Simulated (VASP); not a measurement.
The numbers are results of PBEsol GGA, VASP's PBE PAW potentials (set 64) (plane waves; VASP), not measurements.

Input for VASP

KPOINTS:
```
Automatic
0
Gamma
7 7 7
```

**POSCAR**
```
Mg2Si
1
    0.0000000000     3.1293669830     3.1293669830
    3.1293669830     0.0000000000     3.1293669830
    3.1293669830     3.1293669830     0.0000000000
Mg Si
2 1
Direct
  0.2500000000   0.2500000000   0.2500000000
  0.7500000000   0.7500000000   0.7500000000
  0.0000000000   1.0000000000   0.0000000000
```

INCAR:
```
ALGO = Normal
EDIFF = 1E-7
ENCUT = 520
GGA = PS
ISIF = 2
ISMEAR = 0
LASPH = .True.
LCHARG = .False.
LREAL = .False.
LWAVE = .False.
NELM = 100
PREC = Accurate
SIGMA = 0.05
SYSTEM = Mg2Si
```

POTCAR, in this order: Mg Si (PBE.64 set). Program: vasp_std.

What VASP printed:

File OSZICAR:
```
       N       E                     dE             d eps       ncg     rms          rms(c)
DAV:   1     0.490996754795E+01    0.49100E+01   -0.28427E+03   320   0.735E+02
DAV:   2    -0.990140906322E+01   -0.14811E+02   -0.14602E+02   440   0.665E+01
DAV:   3    -0.102060088708E+02   -0.30460E+00   -0.30460E+00   416   0.110E+01
DAV:   4    -0.102071653724E+02   -0.11565E-02   -0.11565E-02   504   0.848E-01
DAV:   5    -0.102071666264E+02   -0.12540E-05   -0.12539E-05   432   0.265E-02    0.359E+00
DAV:   6    -0.973194185525E+01    0.47522E+00   -0.11230E+00   336   0.443E+00    0.202E+00
DAV:   7    -0.965537703972E+01    0.76565E-01   -0.38403E-01   416   0.274E+00    0.902E-01
DAV:   8    -0.965235442689E+01    0.30226E-02   -0.90237E-03   376   0.700E-01    0.208E-01
DAV:   9    -0.965233497587E+01    0.19451E-04   -0.16112E-04   480   0.836E-02    0.132E-01
DAV:  10    -0.965235339339E+01   -0.18418E-04   -0.55839E-05   376   0.430E-02    0.592E-02
DAV:  11    -0.965235140371E+01    0.19897E-05   -0.41477E-06   416   0.110E-02    0.163E-02
DAV:  12    -0.965235108232E+01    0.32139E-06   -0.10654E-06   352   0.523E-03    0.113E-03
DAV:  13    -0.965235108543E+01   -0.31093E-08   -0.51739E-08   256   0.134E-03
   1 F= -.96523511E+01 E0= -.96523455E+01  d E =-.112435E-04
```

File OUTCAR:
```
------------------------ aborting loop because EDIFF is reached ----------------------------------------
  FORCE on cell =-STRESS in cart. coord.  units (eV):
  Direction    XX          YY          ZZ          XY          YZ          ZX
  --------------------------------------------------------------------------------------
  Total        0.7237939      0.7237939      0.7237939     -0.0000000      0.0000000     -0.0000000
  in kB       18.9202119     18.9202119     18.9202119     -0.0000000      0.0000000     -0.0000000
  external PRESSURE =      18.9202119 kB  Pullay stress =       0.0000000 kB
  volume of cell :       61.29
      direct lattice vectors                 reciprocal lattice vectors
     0.000000000  3.129366983  3.129366983    -0.159776722  0.159776722  0.159776722
     3.129366983  0.000000000  3.129366983     0.159776722 -0.159776722  0.159776722
     3.129366983  3.129366983  0.000000000     0.159776722  0.159776722 -0.159776722
  FREE ENERGIE OF THE ION-ELECTRON SYSTEM (eV)
  ---------------------------------------------------
  free  energy   TOTEN  =        -9.6523510854 eV

  energy  without entropy=       -9.6523398419  energy(sigma->0) =       -9.65234546
```
(Selected blocks of OUTCAR.)

File OUTCAR:
```
 val. band max:        3.8308866688   @ k =   0.0000   0.0000   0.0000

 cond. band min:       4.0339319917   @ k =   0.4286   0.4286   0.0000


 Fermi energy:         3.9285366223

 k-point     1 :       0.0000    0.0000    0.0000
  band No.  band energies     occupation
      1      -5.4836      2.00000
      2       3.8309      1.99425
      3       3.8309      1.99425
      4       3.8309      1.99425
      5       5.9042      0.00000
      6       6.4312      0.00000
      7       6.4312      0.00000
      8       6.4312      0.00000

 k-point     2 :       0.1429    0.0000    0.0000
  band No.  band energies     occupation
      1      -5.2924      2.00000
      2       2.4180      2.00000
      3       3.6314      2.00000
      4       3.6314      2.00000
      5       5.9510      0.00000
      6       6.7751      0.00000
      7       6.7751      0.00000
      8       7.5014      0.00000

 k-point     3 :       0.2857    0.0000    0.0000
  band No.  band energies     occupation
      1      -4.7575      2.00000
      2       0.5189      2.00000
      3       3.3175      2.00000
      4       3.3175      2.00000
      5       5.5241      0.00000
      6       6.7875      0.00000
      7       6.7875      0.00000
      8       9.0307      0.00000

 k-point     4 :       0.4286    0.0000    0.0000
  band No.  band energies     occupation
      1      -4.1038      2.00000
      2      -0.8668      2.00000
      3       3.1364      2.00000
      4       3.1364      2.00000
      5       5.2706      0.00000
      6       6.4220      0.00000
      7       6.4220      0.00000
      8       8.8983      0.00000

 k-point     5 :       0.1429    0.1429    0.0000
  band No.  band energies     occupation
      1      -5.2283      2.00000
      2       2.6428      2.00000
      3       3.1898      2.00000
      4       3.1898      2.00000
      5       5.8176      0.00000
      6       6.7817      0.00000
      7       7.4206      0.00000
...
```

The compound is Mg2Si in the antifluorite structure. This cell is one point of a volume scan, at 0.97 of the reference volume.
